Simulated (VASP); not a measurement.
Calculation: LDA (Ceperley-Alder, Perdew-Zunger), VASP's LDA PAW potentials (set 64) (plane waves; VASP).

The input files of a VASP run:

### POSCAR
```
MgO
1.0
  0.0000000000   2.0092081346   2.0092081346
  2.0092081346   0.0000000000   2.0092081346
  2.0092081346   2.0092081346   0.0000000000
Mg O
1 1
Cart
  0.0000000000   0.0000000000   0.0000000000
  2.0092081346   2.0092081346   2.0092081346
```

KPOINTS:
```
kpoints
0
Gamma
  11 11 11
0 0 0
```

INCAR:
```
SYSTEM = MgO
PREC = Accurate
ENCUT = 620
EDIFF = 1E-6
NELM = 100
ALGO = Normal
LREAL = .FALSE.
LASPH = .TRUE.
ISMEAR = 0
SIGMA = 0.05
LWAVE = .FALSE.
LCHARG = .FALSE.
IBRION = 2
ISIF = 3
NSW = 40
EDIFFG = -0.02
PSTRESS = 200
```

POTCAR, in this order: Mg O (LDA.64 set). Program: vasp_std.

Q: Estimate the energy per atom (σ→0, without the PV term), band gap (on the k-mesh).

A: 
```yaml
energy per atom (σ→0): -644.3 kJ/mol of atoms
band gap (on the k-mesh): 6.16 eV
```

**OSZICAR**
```
...
DAV:   5    -0.150001098560E+02   -0.30268E-06   -0.30268E-06  1168   0.119E-02    0.728E+00
DAV:   6    -0.134184923339E+02    0.15816E+01   -0.93011E+00   896   0.224E+01    0.212E+00
DAV:   7    -0.133781994669E+02    0.40293E-01   -0.29831E-02   968   0.226E+00    0.125E+00
DAV:   8    -0.133550040816E+02    0.23195E-01   -0.17717E-02   928   0.189E+00    0.104E-01
DAV:   9    -0.133549693957E+02    0.34686E-04   -0.12970E-04  1368   0.120E-01    0.620E-02
DAV:  10    -0.133549617162E+02    0.76795E-05   -0.13089E-05   944   0.410E-02    0.727E-03
DAV:  11    -0.133549608597E+02    0.85644E-06   -0.37894E-06   792   0.148E-02
   1 F= -.11329965E+02 E0= -.11329965E+02  d E =-.113300E+02
```

The compound is MgO in the rock salt structure. It was relaxed first under an external pressure of 20 GPa. F and E0 in the last line of the OSZICAR are enthalpies, which include the PV term.
